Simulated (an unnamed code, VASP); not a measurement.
**Ti2MoCSeOF2 (2H-MoOSe under Ti2CF2 MXene, AA'): VASP beside the unnamed code**

Aim: how closely do two programs agree when they are given the same cell, functional and k mesh? Of the first pair: The structure shown is the start of the unnamed-code relaxation below; VASP solves that cell, so the two are compared at the walk's first step.

Main program and level: unnamed code; plane waves, with VASP 6.6.1 beside it; PBE with D3(BJ).

## (1) Starting point

The cell holds 8 atoms: 1 Se, 1 Mo, 1 O, 2 F, 2 Ti and 1 C. Its edges and angles: a = 3.087 Å, b = 3.087 Å, c = 43.883 Å, α = 90.0°, β = 90.0°, γ = 120.0°. Vacuum lies along c. The height across the vacuum is the one that the program set for its solve, not the one typed.

Coordinates:

```cif
data_structure
_symmetry_space_group_name_H-M 'P 1'
_symmetry_Int_Tables_number 1
_cell_length_a 3.0870
_cell_length_b 3.0870
_cell_length_c 43.8832
_cell_angle_alpha 90.000
_cell_angle_beta 90.000
_cell_angle_gamma 120.000
_cell_volume 362.17
loop_
_atom_site_label
_atom_site_type_symbol
_atom_site_fract_x
_atom_site_fract_y
_atom_site_fract_z
_atom_site_occupancy
Se1 Se 0.33333 0.66667 0.20509 1
Mo2 Mo 0.00000 0.00000 0.24858 1
O3 O 0.33333 0.66667 0.27268 1
F4 F 0.00000 0.00000 0.33649 1
F5 F 0.66667 0.33333 0.43392 1
Ti6 Ti 0.66667 0.33333 0.35733 1
Ti7 Ti 0.00000 0.00000 0.41308 1
C8 C 0.33333 0.66667 0.38520 1
```

## (2) the unnamed code: relaxation, PBE with D3(BJ)

The unnamed code runs on its default PAW (the set named soft_2) files.

The two programs are compared at the cell with which this relaxation starts, whose forces are those of its first step.

The input, input.yaml:

```yaml
crystal:
  lattice:
    - [3.087046, 0.0, 0.0]
    - [-1.543523, 2.6734602587, 0.0]
    - [0.0, 0.0, 28.041577917]
  atoms:
    - { symbol: Se, position: [0.3333333333, 0.6666666667, 0.3209519816] }
    - { symbol: Mo, position: [0.0, 0.0, 0.3890054819] }
    - { symbol: O, position: [0.3333333333, 0.6666666667, 0.4267262365] }
    - { symbol: F, position: [0.0, 0.0, 0.5265779641] }
    - { symbol: Ti, position: [0.6666666667, 0.3333333333, 0.5591894794] }
    - { symbol: C, position: [0.3333333333, 0.6666666667, 0.6028129912] }
    - { symbol: Ti, position: [0.0, 0.0, 0.6464365031] }
    - { symbol: F, position: [0.6666666667, 0.3333333333, 0.6790480184] }
  periodic: [true, true, false]
kpoints:
  mp_grid: { grid: [12, 12, 1] }
hamiltonian:
  xc: pbe
  dispersion: d3bj
scf:
  occupations: { method: fermi_dirac, width: 0.05 }
  convergence: { dr2_threshold: 1.0e-09 }
relax:
  f_tol: 0.004
  max_steps: 90
  cell: {}
output:
  write_potential: true
  write_density: true
  volumetric_format: npy
```

Started as:

```bash
> dft run input.yaml --threads 4 --pin off --max-ram 6144MiB --backend cpu --events-out ev --progress --plain --runs-dir out
```

Numbers of over 12 decimals in the logs are rounded to 6 here.

The program printed:

```text
Warning: crystal.periodic: the lattice vector that does not repeat stood 0.000° off the slab's normal, 28.042 Å along it as the deck builds it. The run solves the slab on a vector along the normal, 43.883 Å long, with every atom where it was (on the deck's vector they left 18.00 Å outside them, and the widest stretch free of ions among them is 2.80 Å). A fractional position that the run reports is one of the run's ce [...]
Warning: relax.cell: scf.convergence.dr2_threshold = 1e-9 eV is looser than the 1.99171027561e-10 eV advised for a relaxation that steers and ends on the stress (1e-10 eV for each atom of the cell: 8, times the square of relax.cell.stress_2d_tol = 0.05 N/m over 20.0 Å (the atoms' height at the walk's start and 5 Å past either face), 2.495e-2 GPa, over a crystal's default 0.05). What an SCF threshold leaves in a stress goes as its square root, and in the free energy as the threshold itself, and one threshold admits the most on a small cell: [figures from the program's tests cut] Set scf.convergence.dr2_threshold to 1.99171027561e-10 eV or tighter. [rest of the remark cut]
crystal.periodic: the lattice vector that does not repeat stood 0.000° off the slab's normal, 28.042 Å along it as the deck builds it. The run solves the slab on a vector along the normal, 43.883 Å long, with every atom where it was (on the deck's vector they left 18.00 Å outside them, and the widest stretch free of ions among them is 2.80 Å). A fractional position that the run reports is one of the run's cell, which [...]
Engine: dft, aarch64-unknown-linux-gnu
Pseudopotentials: kind: paw
Pseudopotential: Se, paw, valence charge 16, recommended cutoff 420 eV (normal), Se.paw
Pseudopotential: Mo, paw, valence charge 14, recommended cutoff 420 eV (normal), Mo.paw
Pseudopotential: O, paw, valence charge 6, recommended cutoff 420 eV (normal), O.paw
[...]
eigensolver tolerance schedule: the retry pair's looser diagonalisation over-reported the residual by 7980.30 of it (diagonalisation noise at 0.35 of the residual, at the tolerance the schedule requests for it); recorded, not acted on — ethr = c·dr2/N_el stays at c = 1.0e-1
preconditioner: auto → LDOS  [metal: Δε(μ)=0.019 eV  Ē_g=8.081 eV  σ=0.050 eV  W_gap=0.10  n_scr=28 (ndim 8)  ℏωp=12.5 eV  f_vac=0.704  D(μ)=2.58/eV (n_scr^D=16)  β→1.0]
SCF iter   2: F=—  HF=-17867.968465 eV  |F-HF|=—  |Δ(HF+E_count)|=   2.27e-5  Δρ=2.60e-6  dr2=2.19e-8  ethr=1.27e-11  ⟨swp⟩=6.7  Hψ=3946  notcnv=0
SCF iter   3: F=—  HF=-17867.968465 eV  |F-HF|=—  |Δ(HF+E_count)|=   2.52e-9  Δρ=7.53e-7  dr2=3.19e-9  ethr=1.27e-11  ⟨swp⟩=3.1  Hψ=1867  notcnv=0
SCF iter   4: F=—  HF=-17867.968465 eV  |F-HF|=—  |Δ(HF+E_count)|=  6.00e-10  Δρ=7.41e-7  dr2=5.31e-9  ethr=4.09e-12  ⟨swp⟩=3.2  Hψ=1775  notcnv=0
SCF iter   5: F=-17867.968465 eV  HF=-17867.968465 eV  |F-HF|=1.38e-10  |Δ(HF+E_count)|=  2.73e-10  Δρ=2.15e-7  dr2=2.75e-10  ethr=1.28e-12  ⟨swp⟩=14.4  Hψ=7903  notcnv=0
SCF 10 converged in 5 iterations: F = -17867.968465 eV  dr2 = 2.75e-10
relax step  10: F+E_penalty+E_count = -17867.96846453 eV  Δ(F+E_penalty+E_count) = +1.586e-4 eV  max|allowed force component| = 9.409e-4 eV/Å  Δτ_max = 0.0000 Å  P = -0.013 N/m  Ω = 350.845 Å³  fix = [c, alpha, beta]  reactions: c -0.000 N/m  stress off target by 1.26e-2 N/m on what of the cell is left free  SCF on the basis re-selected at this cell (its energy is not comparable with the rows above)  (5 SCF iters)
basis re-selected at this cell: Δ(F+E_penalty+E_count) = +1.586e-4 eV, ΔP = -0.003 N/m vs the last step (what re-selecting the basis moved, of the pressure what is left beyond the Pulay correction that the steps carried, after the strain that the cell walked since its last selection, with what the two solves' SCF thresholds leave and, on support functions, any second-order correction that the steps lacked; it is no m [...]
WARN: The output density's exchange-correlation potential varies sharply where the density is thin. Do not read a vacuum level from v_tot or v_xc, or from such a field of the output density. On a cell that repeats whose density bears no net charge and no dipole along the vacuum's axis use v_es (v_loc + v_h of the components); under efield.dipole_correction with no amplitude use v_es + v_field, which holds any externa [...]
SCF converged after 5 iterations
Free energy (F): -17867.968465 eV
Harris-Foulkes:  -17867.968465 eV  (|F-HF|=1.38e-10)
Internal energy: -17867.947425 eV  (E = F + TS)
E sigma→0 (E₀):  -17867.957945 eV
Entropy (-TS):   -0.021040 eV (-2.630 meV/atom)
Fermi energy:    -3.998330 eV
--- Per-component energies (eV) ---
  E_band       = -2154.449981
  E_kinetic    = 1787.160436
  E_local      = -480409.129212  (includes V_loc(G=0)·N_el)
  E_nonlocal   = -218.652034
  E_hartree    = 239029.303457
  E_xc         = -768.076864
  E_vxc        = -934.787788  (∫ρ·V_xc dr)
  E_paw        = -7863.704490  (= ΣΔE_a)
  E_vpaw       = -437.655983  (= ΣTr[D̂ρ^β])
  E_aug_tail   = 0.006152  (compensation charges beyond the density's cutoff)
  E_ewald      = 230577.264561
  E_disp       = -2.119430  (pairwise vdW)
  E_smearing   = -0.021040  (= −TS)
  E_closure    = 0.000000  (closes the sum)
  Σ components = -17867.968465   (vs F -17867.968465, Δ=0.00e0)
--- Forces (eV/Å), atoms counted from 1 ---
  atom   1  Se     0.00000000    -0.00000000     0.00043856
  atom   2  Mo     0.00000000    -0.00000000     0.00040127
  atom   3  O      0.00000000    -0.00000000    -0.00094046
  atom   4  F      0.00000000    -0.00000000    -0.00019382
  atom   5  Ti     0.00000000     0.00000000    -0.00020789
  atom   6  C      0.00000000     0.00000000     0.00019235
  atom   7  Ti     0.00000000    -0.00000000     0.00046220
  atom   8  F      0.00000000     0.00000000    -0.00014855
  max |Σ_I F_I| component: 3.66e-6 eV/Å
--- 2D stress c σ (N/m, compression-positive) ---
       -0.012609      -0.000000      -0.000000
       -0.000000      -0.012609      -0.000000
       -0.000000      -0.000000      -0.000000
  P = ½ c Tr σ = -0.0126 N/m
--- Band table (eV; the first three rows and the last of 19) ---
  k-point 0: bands = ["-66.7720", "-61.6150", "-61.5369", "-53.3031", "-53.3031", "-53.2460", "-53.2460", "-53.2306", "-40.9676", "-40.5641", "-40.5641", "-38.1868", "-37.7903", "-37.6724", "-37.6724", "-37.6187", "-37.6187", "-29.2094", "-29.1698", "-23.8784", "-20.3871", "-15.8987", "-11.8690", "-11.4747", "-10.5557", "-10.5557", "-10.5390", "-10.3895", "-10.3895", "-9.9639", "-9.9639", "-8.6904", "-7.7960", "-6.6527", "-6.6527", "-6.5375", "-6.5375", "-4.9268", "-4.0530", "-4.0530", "-3.7769", "-2.8326", "-2.8326", "-2.4000", "-2.4000", "-2.3383", "-2.3383"]
  k-point 1: bands = ["-66.7674", "-61.6102", "-61.5343", "-53.3031", "-53.3023", "-53.2463", "-53.2461", "-53.2302", "-40.9588", "-40.6064", "-40.5731", "-38.1747", "-37.8058", "-37.6879", "-37.6822", "-37.6477", "-37.6215", "-29.1945", "-29.1570", "-23.8421", "-20.2937", "-15.8268", "-11.7722", "-11.3931", "-10.7832", "-10.5519", "-10.5266", "-10.3994", "-10.3677", "-10.0786", "-9.9089", "-8.6016", "-7.7567", "-6.9061", "-6.7993", "-6.7090", "-6.6301", "-5.0452", "-4.1791", "-3.9281", "-3.6965", "-2.8839", "-2.7732", "-2.4609", "-2.3878", "-2.3693", "-2.3494"]
  k-point 2: bands = ["-66.7550", "-61.5967", "-61.5275", "-53.3031", "-53.3002", "-53.2471", "-53.2464", "-53.2291", "-40.9350", "-40.7204", "-40.5976", "-38.1418", "-37.8662", "-37.7351", "-37.7073", "-37.7018", "-37.6305", "-29.1556", "-29.1228", "-23.7509", "-20.0143", "-15.6251", "-11.5451", "-11.2292", "-10.9372", "-10.8047", "-10.5490", "-10.4304", "-10.4291", "-10.2270", "-9.7876", "-8.5249", "-7.6958", "-7.4765", "-7.4440", "-6.8267", "-6.8008", "-5.4460", "-4.5504", "-3.5960", "-3.4374", "-3.3025", "-2.7943", "-2.6211", "-2.4715", "-2.3626", "-2.3028"]
  k-point 18: bands = ["-66.6949", "-61.5192", "-61.5077", "-53.2970", "-53.2964", "-53.2495", "-53.2489", "-53.2242", "-41.0338", "-40.9347", "-40.8158", "-38.0601", "-38.0493", "-38.0206", "-37.8523", "-37.7779", "-37.7775", "-28.9958", "-28.9671", "-23.4389", "-17.8542", "-14.4425", "-11.6373", "-11.4566", "-11.3882", "-11.0447", "-11.0282", "-10.8292", "-10.6531", "-10.5334", "-10.0176", "-9.7136", "-8.9147", "-8.4460", "-8.4309", "-7.9835", "-7.4875", "-6.0253", "-3.9805", "-3.5834", "-3.0105", "-2.9771", "-2.6212", "-2.0219", "-1.9896", "-1.9673", "-1.8066"]
  the weakly bound empty levels are not read free of the cell's end (no_gap_told)
--- Relaxed structure (8 steps of the walk, 8 accepted, 2 SCFs on fresh bases) ---
  F+E_penalty+E_count = -17867.96846453 eV   max|allowed force component| = 9.409e-4 eV/Å   (the final SCF, on the basis selected at the relaxed cell)
  cell:  # Å, volume = 350.8446 Å³
    - [3.038388, 0, 0]
    - [-1.519194, 2.631321, 0]
    - [0, 0, 43.883156]
  atoms:
    - { symbol: Se, position: [0.333333, 0.666667, 0.209102] }
    - { symbol: Mo, position: [-5.0885221961447794e-17, -1.156482317371726e-17, 0.249531] }
    - { symbol: O, position: [0.333333, 0.666667, 0.275019] }
    - { symbol: F, position: [-5.088522196144761e-17, -1.1564823173716884e-17, 0.329730] }
    - { symbol: Ti, position: [0.666667, 0.333333, 0.357672] }
    - { symbol: C, position: [0.333333, 0.666667, 0.383656] }
    - { symbol: Ti, position: [-5.0885221961447597e-17, -1.1564823173716878e-17, 0.409542] }
    - { symbol: F, position: [0.666667, 0.333333, 0.438098] }
```

It took 1.7 min on 4 threads of Arm Neoverse V2, shared host.

[end of part 1 of 2]

[Lines on the potential files, build, host, timing and source positions are cut from VASP's logs without a mark.]

[Logs are printed without paths, hosts, clocks, repeated set-up lines and the standing remarks that a program may print on its own settings, such as how far it seeks lower states.]

[Hosts, paths, dates, database ids (printed as entryN), source tags and the programs' standing remarks are cut or masked in the printed files.]

[VASP runs that did not converge can be left out without a line of their own.]
